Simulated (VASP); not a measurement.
All values below come from optB86b-vdW, VASP's PBE PAW potentials (set 64) (plane waves; VASP 6.6.1).

A VASP calculation is set up with these files.

KPOINTS:
```
k-points along high-symmetry lines
15
Line-mode
Reciprocal
  0.000000   0.000000   0.000000 ! GAMMA
 -0.500000  -0.500000   0.000000 ! X

 -0.500000  -0.500000   0.000000 ! X
 -0.375000  -0.375000   0.250000 ! U

 -0.375000  -0.000000   0.375000 ! K
  0.000000   0.000000   0.000000 ! GAMMA

  0.000000   0.000000   0.000000 ! GAMMA
 -0.000000  -0.000000   0.500000 ! L

 -0.000000  -0.000000   0.500000 ! L
 -0.500000  -0.250000   0.250000 ! W

 -0.500000  -0.250000   0.250000 ! W
 -0.500000  -0.500000   0.000000 ! X
```

INCAR:
```
# general
SYSTEM   = GaSb
PREC     = Accurate
ENCUT    = 520
LREAL    = .FALSE.
LASPH    = .TRUE.
ICHARG   = 11

# electronic loop
EDIFF    = 1E-7
NELM     = 100
ALGO     = Normal
LMAXMIX  = 4

# smearing
ISMEAR   = 0
SIGMA    = 0.05

# functional
GGA      = MK
LUSE_VDW = .TRUE.
AGGAC    = 0.0
PARAM1   = 0.1234
PARAM2   = 1.0

# output
LWAVE    = .FALSE.
LCHARG   = .FALSE.
LORBIT   = 11
```

File POSCAR:
```
GaSb
1
    0.0000000000     3.0833079207     3.0833079207
    3.0833079207     0.0000000000     3.0833079207
    3.0833079207     3.0833079207     0.0000000000
Ga Sb
1 1
Direct
  0.0000000000   0.0000000000   0.0000000000
  0.2500000000   0.2500000000   0.2500000000
```

POTCAR, in this order: Ga_d Sb (PBE.64 set). Program: vasp_std. Read from the step before: CHGCAR.

The resulting files:

### OSZICAR
```
       N       E                     dE             d eps       ncg     rms          rms(c)
DAV:   1     0.843188363656E+02    0.84319E+02   -0.89866E+03  2356   0.171E+03
DAV:   2     0.535301702485E+01   -0.78966E+02   -0.76436E+02  2565   0.311E+02
DAV:   3    -0.503561129920E+00   -0.58566E+01   -0.56398E+01  2915   0.713E+01
DAV:   4    -0.618447093961E+00   -0.11489E+00   -0.11432E+00  2744   0.110E+01
DAV:   5    -0.621688928389E+00   -0.32418E-02   -0.32414E-02  2937   0.162E+00
DAV:   6    -0.621846368835E+00   -0.15744E-03   -0.15744E-03  3290   0.322E-01
DAV:   7    -0.621847800852E+00   -0.14320E-05   -0.14323E-05  3027   0.277E-02
DAV:   8    -0.621847829650E+00   -0.28798E-07   -0.28589E-07  2244   0.361E-03
   1 F= -.62184783E+00 E0= -.62035809E+00  d E =-.297948E-02
```

OUTCAR:
```
 val. band max:        4.5417899099   @ k =   0.0000   0.0000   0.0000

 cond. band min:       4.8462975946   @ k =   0.0000   0.0000   0.5000



 k-point     1 :       0.0000    0.0000    0.0000
  band No.  band energies     occupation
      1     -10.5095      2.00000
      2     -10.5095      2.00000
      3     -10.5095      2.00000
      4     -10.4636      2.00000
      5     -10.4636      2.00000
      6      -6.7949      2.00000
      7       4.3250      2.00000
      8       4.5418      1.43105
      9       4.5418      1.43104
     10       4.5418      1.43103
     11       7.3020      0.00000
     12       7.3020      0.00000
     13       7.3020      0.00000

 k-point     2 :      -0.0357   -0.0357    0.0000
  band No.  band energies     occupation
      1     -10.5101      2.00000
      2     -10.5093      2.00000
      3     -10.5093      2.00000
      4     -10.4637      2.00000
      5     -10.4636      2.00000
      6      -6.7778      2.00000
      7       3.8439      2.00000
      8       4.4707      1.99014
      9       4.4707      1.99014
     10       5.0099      0.00000
     11       7.2472      0.00000
     12       7.3950      0.00000
     13       7.3950      0.00000

 k-point     3 :      -0.0714   -0.0714    0.0000
  band No.  band energies     occupation
      1     -10.5118      2.00000
      2     -10.5085      2.00000
      3     -10.5085      2.00000
      4     -10.4640      2.00000
      5     -10.4634      2.00000
      6      -6.7268      2.00000
      7       3.2670      2.00000
      8       4.2827      2.00000
      9       4.2827      2.00000
     10       5.5365      0.00000
     11       7.1127      0.00000
     12       7.6485      0.00000
     13       7.6485      0.00000

 k-point     4 :      -0.1071   -0.1071    0.0000
  band No.  band energies     occupation
      1     -10.5145      2.00000
      2     -10.5072      2.00000
      3     -10.5072      2.00000
      4     -10.4645      2.00000
...
```

The density is held fixed in this step, so its total energy and stress have no physical meaning. Unless said otherwise, spin-orbit coupling is left out, though it shifts the bands of the heavy elements here.

The compound is GaSb in the zinc blende structure. It was relaxed first. The band edges printed in OUTCAR don't bound a gap: the threefold level at Γ (4.5418 eV) is only partly filled, so the gap here is zero. Real GaSb is a semiconductor; this functional wrongly puts the single s-like conduction level at Γ (4.3250 eV) below the top of the valence bands.
